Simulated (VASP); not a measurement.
```yaml
crystal:
  lattice:
    - [0.00000, 2.96793, 2.96793]
    - [2.96793, 0.00000, 2.96793]
    - [2.96793, 2.96793, 0.00000]
  atoms:
    - { symbol: Hg, position: [0.00000, 0.00000, 0.00000] }
    - { symbol: S, position: [0.25000, 0.25000, 0.25000] }
```

These are r2SCAN meta-GGA with spin-orbit coupling, VASP's PBE PAW potentials (set 64) (plane waves; VASP) values and carry that method's errors. Settings: 400 eV cut-off, 10×10×10 Γ-centred mesh, Gaussian smearing of 0.050 eV, potentials Hg S.

Problem. Give the energies of bands 9 to 22 at the high-symmetry points, in eV from the valence-band maximum.

Solution. 
```tsv
band	Γ	X	U	L	W
9	-5.86	-5.72	-5.76	-5.61	-5.86
10	-5.86	-5.72	-5.55	-5.61	-5.59
11	-5.86	-5.24	-5.24	-5.37	-5.43
12	-5.86	-5.24	-5.24	-5.37	-5.00
13	-0.23	-4.67	-5.01	-5.24	-4.98
14	-0.23	-4.67	-4.78	-5.24	-4.83
15	-0.03	-2.29	-2.90	-0.96	-2.82
16	-0.03	-2.29	-2.63	-0.96	-2.58
17	-0.03	-2.19	-1.85	-0.90	-2.39
18	-0.03	-2.19	-1.76	-0.90	-2.08
19	0.09	3.43	3.54	1.86	4.01
20	0.09	3.43	3.57	1.86	4.05
21	5.60	3.77	5.03	6.78	5.56
22	5.60	3.77	5.03	6.78	5.68
```

The gap is indirect, 0.09 eV, from the valence maximum at K-Γ at 0.86 to the conduction minimum at Γ.

The compound is HgS in the zinc blende structure, metacinnabar; cinnabar is the stable form. It was relaxed first.
